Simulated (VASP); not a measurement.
**LaP (strained zincblende): one PBE single-point calculation in two programs**

```xyz
2
Lattice="0.0000 3.1506 3.5692 3.1506 0.0000 3.5692 3.1506 3.1506 0.0000" Properties=species:S:1:pos:R:3 pbc="T T T"
La    0.0000    0.0000    0.0000
P     1.5753    1.5753    1.7846
```

The two codes use different PAW datasets and cutoffs. VASP's cell holds 16 valence electrons and the unnamed code's 16. The unnamed code's stress includes a Pulay correction; VASP's doesn't.

Cutoffs: 520 eV in VASP, 420 eV in the unnamed code. k meshes: 6×6×6 and 6×6×6.

```csv
,VASP,unnamed code
gap between bands v and c,1.16 eV,1.17 eV
least direct gap,1.21 eV,1.22 eV
pressure,0.7 GPa,0.7 GPa
```

Band v is the last that the valence electrons fill when counted band by band, and c is the next. Levels in eV from the top of v, the unnamed code:

| point | v−1 | v | c | c+1 |
| --- | --- | --- | --- | --- |
| Γ | -1.27 | -1.27 | 1.63 | 2.42 |
| X | 0.00 | 0.00 | 1.21 | 2.31 |
| K | -0.57 | -0.47 | 1.52 | 2.53 |
| L | -1.15 | -0.77 | 2.32 | 2.50 |
| W | -1.04 | -0.02 | 1.34 | 2.29 |

VASP:

```tsv
point	v−1	v	c	c+1
Γ	-1.27	-1.27	1.65	2.43
X	0.00	0.00	1.21	2.36
K	-0.57	-0.47	1.52	2.58
L	-1.15	-0.77	2.36	2.56
W	-1.03	-0.02	1.34	2.31
```

Time and hardware: the PBE single point behind this (2 atoms in its input) took 40 s on one MPI rank of Intel Xeon Platinum 8488C. Launch command: `mpirun -np 1 vasp_std`. The host was shared with other jobs.
